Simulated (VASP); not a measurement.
Level of theory: PBEsol GGA, VASP's PBE PAW potentials (set 64) (plane waves; VASP).

Input for VASP

File KPOINTS:
```
k-points along high-symmetry lines
15
Line-mode
Reciprocal
  0.000000   0.000000   0.000000 ! GAMMA
  0.500000   0.000000   0.500000 ! X

  0.500000   0.000000   0.500000 ! X
  0.625000   0.250000   0.625000 ! U

  0.375000   0.375000   0.750000 ! K
  0.000000   0.000000   0.000000 ! GAMMA

  0.000000   0.000000   0.000000 ! GAMMA
  0.500000   0.500000   0.500000 ! L

  0.500000   0.500000   0.500000 ! L
  0.500000   0.250000   0.750000 ! W

  0.500000   0.250000   0.750000 ! W
  0.500000   0.000000   0.500000 ! X
```

INCAR:
```
LWAVE  =  .FALSE.
ISMEAR  =  0   # Gaussian
NELM  =  100   # most electronic steps
EDIFF  =  1E-7   # SCF stop (eV)
ALGO  =  Normal   # blocked Davidson
ICHARG  =  11   # fixed density
LCHARG  =  .FALSE.
SIGMA  =  0.05   # width (eV)
ENCUT  =  400   # plane-wave cut-off (eV)
LASPH  =  .TRUE.
GGA  =  PS
LMAXMIX  =  6   # l cut-off of mixed one-centre charges
PREC  =  Accurate
LREAL  =  .FALSE.
LORBIT  =  11   # lm-projected
SYSTEM  =  WTe
```

File POSCAR:
```
WTe
1.0
  0.0000000000   2.7610452675   2.7610452675
  2.7610452675   0.0000000000   2.7610452675
  2.7610452675   2.7610452675   0.0000000000
W Te
1 1
Cartesian
  0.0000000000   0.0000000000   0.0000000000
  2.7610452675   2.7610452675   2.7610452675
```

POTCAR, in this order: W_sv Te (PBE.64 set). Program: vasp_std. Read from the step before: CHGCAR.

The run wrote:

OSZICAR:
```
       N       E                     dE             d eps       ncg     rms          rms(c)
DAV:   1     0.114231237451E+03    0.11423E+03   -0.89676E+03  2544   0.119E+03
DAV:   2    -0.976003109386E+01   -0.12399E+03   -0.12169E+03  3234   0.311E+02
DAV:   3    -0.130342031570E+02   -0.32742E+01   -0.32093E+01  2868   0.492E+01
DAV:   4    -0.130747669854E+02   -0.40564E-01   -0.40493E-01  2922   0.614E+00
DAV:   5    -0.130756022026E+02   -0.83522E-03   -0.83519E-03  2874   0.843E-01
DAV:   6    -0.130756312861E+02   -0.29084E-04   -0.29083E-04  3028   0.147E-01
DAV:   7    -0.130756324288E+02   -0.11427E-05   -0.11433E-05  2834   0.281E-02
DAV:   8    -0.130756324787E+02   -0.49976E-07   -0.49705E-07  2532   0.573E-03
   1 F= -.13075632E+02 E0= -.13072806E+02  d E =-.565264E-02
```

OUTCAR:
```
 val. band max:        9.9758730298   @ k =   0.5179   0.0357   0.5179

 cond. band min:       9.9906421256   @ k =   0.5000   0.3036   0.6964



 k-point     1 :       0.0000    0.0000    0.0000
  band No.  band energies     occupation
      1     -63.8646      2.00000
      2     -28.1147      2.00000
      3     -28.1147      2.00000
      4     -28.1147      2.00000
      5      -4.2492      2.00000
      6       8.5117      2.00000
      7       8.5117      2.00000
      8       8.5117      2.00000
      9       8.9381      2.00000
     10       8.9381      2.00000
     11       9.0017      2.00000
     12       9.0017      2.00000
     13       9.0017      2.00000
     14      13.2967      0.00000

 k-point     2 :       0.0357    0.0000    0.0357
  band No.  band energies     occupation
      1     -63.8646      2.00000
      2     -28.1152      2.00000
      3     -28.1149      2.00000
      4     -28.1149      2.00000
      5      -4.2252      2.00000
      6       8.2164      2.00000
      7       8.3365      2.00000
      8       8.3365      2.00000
      9       8.4853      2.00000
     10       8.9472      2.00000
     11       9.2013      2.00000
     12       9.2013      2.00000
     13       9.6406      2.00000
     14      13.4660      0.00000

 k-point     3 :       0.0714    0.0000    0.0714
  band No.  band energies     occupation
      1     -63.8645      2.00000
      2     -28.1166      2.00000
      3     -28.1156      2.00000
      4     -28.1156      2.00000
      5      -4.1540      2.00000
      6       7.4444      2.00000
      7       8.0585      2.00000
      8       8.0585      2.00000
      9       8.4091      2.00000
     10       8.9742      2.00000
     11       9.5494      2.00000
     12       9.5494      2.00000
     13      10.1723      0.00000
     14      13.9644      0.00000

 k-point     4 :       0.1071    0.0000    0.1071
  band No.  band energies     occupation
      1     -63.8644      2.00000
...
```

The density is held fixed in this step, so its total energy and stress have no physical meaning. The crystal is a metal at this level: bands cross the Fermi level, so the "val. band max" and "cond. band min" lines only give the highest filled and lowest empty levels on this path, not the edges of a gap. Unless said otherwise, spin-orbit coupling is left out, though it shifts the bands of the heavy elements here.

The structure was generated: WTe was put into the rock salt type (Fm-3m), which need not be its known phase. It was relaxed first, which changed the volume by -38 %.
